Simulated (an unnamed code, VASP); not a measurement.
**MgSc (Mg-Sc stack, (100) layers) in two plane-wave programs**

Wanted: the spread between two codes on one cell, functional and k mesh. The cell is taken from a series of runs on this material, whose earlier steps may have relaxed, scaled, displaced or heated it; both programs get it as it stands.

Calculated with the unnamed code; plane waves, with VASP 6.6.1 beside it; PBEsol.

## 1. The starting structure

The cell holds 2 atoms: 1 Mg and 1 Sc. Cell: a = 3.091 Å, b = 3.091 Å, c = 28.443 Å, α = 90.0°, β = 90.0°, γ = 90.0°. It derives from MgSc. Vacuum lies along c.

## 2. The unnamed code: zone-centre phonons, PBEsol

The unnamed code runs on its PAW soft_1 files.

Second derivatives magnify differences that forces hide, and they need a tight electronic threshold.

input.yaml

```yaml
crystal:
  lattice:
    - [3.0907896457, 0.0, 0.0]
    - [0.0, 3.0907896457, 0.0]
    - [0.0, 0.0, 28.4434864415]
  atoms:
    - { symbol: Mg, position: [0.0, 0.0, 0.1961753049] }
    - { symbol: Sc, position: [0.5, 0.5, 0.2721828912] }
  periodic: [true, true, false]
kpoints:
  mp_grid: { grid: [6, 6, 1] }
hamiltonian:
  xc: pbesol
  pseudopotentials: { kind: paw, paw: { folder: soft_1 }, xc_functional: pbe }
scf:
  occupations: { method: methfessel_paxton, width: 0.2 }
output:
  eigenvalues: true
phonons:
  method: dfpt
  qmesh: [2, 2, 1]
  temperatures: { t_max: 1000, t_step: 50 }
  qpath:
    path: [[0.0, 0.0, 0.0], [0.0, 0.5, 0.0], [0.5, 0.5, 0.0], [0.0, 0.0, 0.0]]
    npoints: 10
```

Launch:

```
$ dft run input.yaml --threads 4 --pin off --max-ram 12288MiB --backend cpu --events-out ev --progress --plain --runs-dir out
```

Numbers of over 12 decimals in the logs are rounded to 6 here.

The program printed:

```text
Engine: dft, aarch64-unknown-linux-gnu
Pseudopotentials: kind: paw
Pseudopotential: Mg, paw, valence charge 10, recommended cutoff 420 eV (normal), soft_1/Mg.paw
Pseudopotential: Sc, paw, valence charge 11, recommended cutoff 420 eV (normal), soft_1/Sc.paw
Functional definition: PBEsol
  exchange = pbesol_x
  correlation = pbesol_c
Crystal: 2 atoms, lattice volume = 271.720 Å³
Basis set: ecut = 420 eV, 5327 PW (Γ), exchange–correlation on 48×48×384 points (8 copies of the dense FFT grid, shifted against one another)
Bands: 15, of which v1, the nominal top of the filled ones, is band 11 counted from 1 (10 counted from 0)
Symmetry: 8 space group operations
k-points: 10 of 36
Non-local potential: Mg, projectors of the file, l = 0: 3, l = 1: 2, l = 2: 1
Non-local potential: Sc, projectors of the file, l = 0: 3, l = 1: 2, l = 2: 3, l = 3: 1
PAW form: soft (Blöchl's): semilocal exchange-correlation on the pseudo side does not see the compensation charge
PAW frozen core: Mg, regenerated for the run's functional, and the local potential with it (the file was generated under x = pbe(κ = 0.804, μ = 0.219515), c = pbe(β = 0.066725))
PAW frozen core: Sc, regenerated for the run's functional, and the local potential with it (the file was generated under x = pbe(κ = 0.804, μ = 0.219515), c = pbe(β = 0.066725))
PAW one-centre angular grid: Mg, 110 points (default); XC on 64 Gauss nodes
PAW one-centre angular grid: Sc, 590 points (default); XC on 64 Gauss nodes
Initial density: superposition of atomic densities (neutral atoms: chi_scale 0, normalization atom)
Initial wavefunctions: pseudopotential atomic-orbital guess
Functional: x = pbesol(κ = 0.804, μ = 0.123457), c = pbesol(β = 0.046)
SCF iter   1: F=—  HF=-4023.177958 eV  |F-HF|=—  |Δ(HF+E_count)|=         —  Δρ=1.64e-2  dr2=5.53e0  ethr=3.10e-3  ⟨swp⟩=10.4  Hψ=1136  notcnv=0
preconditioner: auto → LDOS  [metal: Δε(μ)=0.110 eV  Ē_g=3.461 eV  σ=0.200 eV  W_gap=0.41  n_scr=16 (ndim 8)  ℏωp=5.0 eV  f_vac=0.735  D(μ)=4.07/eV (n_scr^D=14)  β→1.0]
SCF iter   2: F=—  HF=-4022.161443 eV  |F-HF|=—  |Δ(HF+E_count)|=    1.02e0  S|Δr|=    0.00e0  Δρ=1.38e-2  dr2=4.44e0  ethr=3.10e-3  ⟨swp⟩=3.2  Hψ=398  notcnv=0
SCF iter   3: F=—  HF=-4022.060016 eV  |F-HF|=—  |Δ(HF+E_count)|=   1.01e-1  S|Δr|=    0.00e0  Δρ=5.12e-3  dr2=3.73e-1  ethr=3.10e-3  ⟨swp⟩=3.0  Hψ=308  notcnv=0
SCF iter   4: F=—  HF=-4022.021012 eV  |F-HF|=—  |Δ(HF+E_count)|=   3.90e-2  S|Δr|=    0.00e0  Δρ=1.43e-3  dr2=5.10e-2  ethr=1.78e-3  ⟨swp⟩=2.4  Hψ=250  notcnv=0
SCF iter   5: F=—  HF=-4022.021134 eV  |F-HF|=—  |Δ(HF+E_count)|=   1.22e-4  S|Δr|=    0.00e0  Δρ=7.08e-4  dr2=1.74e-2  ethr=2.43e-4  ⟨swp⟩=2.0  Hψ=181  notcnv=0
SCF iter   6: F=—  HF=-4022.020126 eV  |F-HF|=—  |Δ(HF+E_count)|=   1.01e-3  S|Δr|=    0.00e0  Δρ=2.73e-4  dr2=2.38e-3  ethr=8.30e-5  ⟨swp⟩=1.8  Hψ=175  notcnv=0
SCF iter   7: F=—  HF=-4022.020093 eV  |F-HF|=—  |Δ(HF+E_count)|=   3.36e-5  S|Δr|=    0.00e0  Δρ=1.02e-4  dr2=6.84e-5  ethr=1.13e-5  ⟨swp⟩=2.0  Hψ=183  notcnv=0
SCF iter   8: F=—  HF=-4022.020110 eV  |F-HF|=—  |Δ(HF+E_count)|=   1.77e-5  S|Δr|=    0.00e0  Δρ=3.79e-5  dr2=1.85e-5  ethr=3.26e-7  ⟨swp⟩=2.8  Hψ=236  notcnv=0
SCF iter   9: F=—  HF=-4022.020111 eV  |F-HF|=—  |Δ(HF+E_count)|=   1.03e-6  S|Δr|=    0.00e0  Δρ=1.03e-5  dr2=9.74e-7  ethr=8.83e-8  ⟨swp⟩=2.0  Hψ=189  notcnv=0
SCF iter  10: F=—  HF=-4022.020144 eV  |F-HF|=—  |Δ(HF+E_count)|=   3.28e-5  S|Δr|=    0.00e0  Δρ=3.02e-6  dr2=4.78e-8  ethr=4.64e-9  ⟨swp⟩=2.6  Hψ=213  notcnv=0
SCF iter  11: F=—  HF=-4022.020144 eV  |F-HF|=—  |Δ(HF+E_count)|=   6.53e-8  S|Δr|=    0.00e0  Δρ=1.56e-6  dr2=8.65e-9  ethr=2.28e-10  ⟨swp⟩=2.5  Hψ=259  notcnv=0
SCF iter  12: F=—  HF=-4022.020144 eV  |F-HF|=—  |Δ(HF+E_count)|=   4.56e-8  S|Δr|=    0.00e0  Δρ=6.06e-7  dr2=2.48e-9  ethr=4.12e-11  ⟨swp⟩=2.5  Hψ=237  notcnv=0
SCF iter  13: F=—  HF=-4022.020144 eV  |F-HF|=—  |Δ(HF+E_count)|=   3.60e-9  S|Δr|=    0.00e0  Δρ=2.19e-7  dr2=2.18e-10  ethr=1.18e-11  ⟨swp⟩=2.7  Hψ=227  notcnv=0
SCF iter  14: F=—  HF=-4022.020144 eV  |F-HF|=—  |Δ(HF+E_count)|=   1.16e-8  S|Δr|=    0.00e0  Δρ=8.10e-8  dr2=3.74e-11  ethr=1.04e-12  ⟨swp⟩=2.8  Hψ=219  notcnv=0
SCF iter  15: F=-4022.020144 eV  HF=-4022.020144 eV  |F-HF|=4.12e-10  |Δ(HF+E_count)|=   2.03e-8  S|Δr|=    0.00e0  Δρ=3.34e-8  dr2=8.89e-12  ethr=1.00e-12  ⟨swp⟩=10.5  Hψ=947  notcnv=0
SCF 1 converged in 15 iterations: F = -4022.020144 eV  dr2 = 8.89e-12
  greatest PAW one-centre occupation: 1.000 electrons in one spin orbital (limit 2), on the Mg atom at site 0 (counted from 0), in its partial waves of l = 0
phonons: the bands overlap, so this run is a metal and interpolates without the dipole-dipole term. If the crystal is really an insulator or semiconductor, its LO-TO splitting is missing
NSCF: frozen V_eff on 10 k-points
NSCF: frozen V_eff on 16 k-points
DFPT response loops at q = (0, 0, 0) (fractional): preconditioner auto → none (partly filled bands, converged f_vac=0.746); β = 0.50; Broyden in place of MSR1
NSCF: frozen V_eff on 32 k-points
DFPT response loops at q = (0, -0.5, 0) (fractional): mixed as the last ones told, above
NSCF: frozen V_eff on 32 k-points
DFPT response loops at q = (-0.5, -0.5, 0) (fractional): mixed as the last ones told, above
SCF converged after 15 iterations
Stability not checked: this state was not tested for a lower state beside it, because cold or Methfessel-Paxton smearing, or corrected tetrahedra, fill the levels in a way that the test cannot read (fill_not_monotonic; see scf.lower_state_search)
Free energy (F): -4022.020144 eV
Harris-Foulkes:  -4022.020144 eV  (|F-HF|=4.12e-10)
Internal energy: -4022.001853 eV  (E = F + TS)
E sigma→0 (E₀):  -4022.015571 eV
Entropy (-TS):   -0.018292 eV (-9.146 meV/atom)
Fermi energy:    -3.301233 eV
--- Per-component energies (eV) ---
  E_band       = -751.100487
  E_kinetic    = 275.486051
  E_local      = -26664.128091  (includes V_loc(G=0)·N_el)
  E_nonlocal   = 341.504309
  E_hartree    = 12824.157767
  E_xc         = -109.009867
  E_vxc        = -136.032612  (∫ρ·V_xc dr)
  E_paw        = -1257.604363  (= ΣΔE_a)
  E_vpaw       = -216.245463  (= ΣTr[D̂ρ^β])
  E_aug_tail   = -0.000107  (compensation charges beyond the density's cutoff)
  E_ewald      = 10567.404562
  E_core_change = 0.187888  (= ΣΔE_core)
  E_smearing   = -0.018292  (= −TS)
  E_closure    = -0.000000  (closes the sum)
  Σ components = -4022.020144   (vs F -4022.020144, Δ=0.00e0)
--- Band table (eV; the first three rows and the last of 10) ---
  k-point 0: bands = [... 7 lower, -31.3977, -8.6430, -6.0049, -3.4698, -3.3021, -2.7547, -0.8188, -0.8188]
  k-point 1: bands = [... 7 lower, -31.3899, -8.1939, -5.5445, -3.2663, -3.2066, -2.4916, -1.0760, -0.7550]
  k-point 2: bands = [... 7 lower, -31.3744, -6.9411, -4.4108, -3.5020, -2.9572, -1.9949, -0.9872, -0.9245]
  k-point 9: bands = [... 7 lower, -31.6300, -4.6887, -3.2816, -3.2816, -1.8250, -0.5476, -0.5476, 0.9157]
--- Phonons (Γ-DFPT): 4 representative perturbations + reference (Σ response iterations 17) ---
  ASR residual: 2.486e-5 → 0.000e0 eV/Å²; symmetrization residual: 4.166e-6 eV/Å²
  ASR residual per site (eV/Å²): 2.49e-5 1.90e-5
  Γ frequencies (cm⁻¹): 0.00 0.00 0.00 171.57 171.57 206.73
--- Phonons (arbitrary-q DFPT): 3 irreducible q on the 2×2×1 mesh ---
  q = [0.0000, 0.0000, 0.0000] (star 1, of the zone-centre solve; hermiticity 3.36e-6, symmetrization 3.48e-12): -0.00 0.00 0.00 171.57 171.57 206.73
  q = [0.0000, -0.5000, 0.0000] (star 2, 6 solved perturbations on 16 of 36 k-point pairs; hermiticity 2.38e-6, symmetrization 1.42e-9): 58.21 68.35 115.69 119.21 201.68 250.61
  q = [-0.5000, -0.5000, 0.0000] (star 1, 4 solved perturbations in 52 linear systems a pass and spin channel, the states on 16 of 36 k-point pairs; hermiticity 8.18e-7, symmetrization 7.74e-9): 99.50 188.73 217.39 217.39 239.25 239.25
  sum rule: each row above includes the acoustic sum rule's correction from the zone centre's row sums; it moved no ω² by more than (0.53 cm⁻¹)²
  mesh force constants: q→R imaginary residual 1.18e-17; ASR residual 2.486e-5 → 0.000e0 eV/Å²; symmetrization residual 8.882e-16 eV/Å²
  interpolated dispersion: 31 rows × 6 modes
  density of states and harmonic sums: on the 20×20×1 q-mesh, interpolated from the force constants of a 2×2×1 supercell (no non-analytic term)
  largest difference from the sums on the solved wave vectors: F 1.63e-1 eV, S 2.27e-4 and C_V 6.40e-5 eV/K
  zero-point energy: 0.055388 eV/cell   skipped modes (ω ≤ 0): 3   left out of the sums: 1.25e-3 of the cell's modes: C_V's classical limit lies that fraction below 3 k_B per atom; for a crystal, a wire or a layer, F and S can be off by more, and a phonons.interpolated_qmesh denser along its periods is the remedy for the sampling
```

Run time: 34 s. Hardware: 4 threads of Arm Neoverse V1, shared host; peak memory 0.85 GiB.

(Part 1 of 2 ends here.)

[Lines on the potential files, build, host, timing and source positions are cut from VASP's logs without a mark.]

[Logs are printed without paths, hosts, clocks, repeated set-up lines and the standing remarks that a program may print on its own settings, such as how far it seeks lower states.]

[Hosts, paths, dates, database ids (printed as entryN), source tags and the programs' standing remarks are cut or masked in the printed files.]

[VASP runs that did not converge can be left out without a line of their own.]
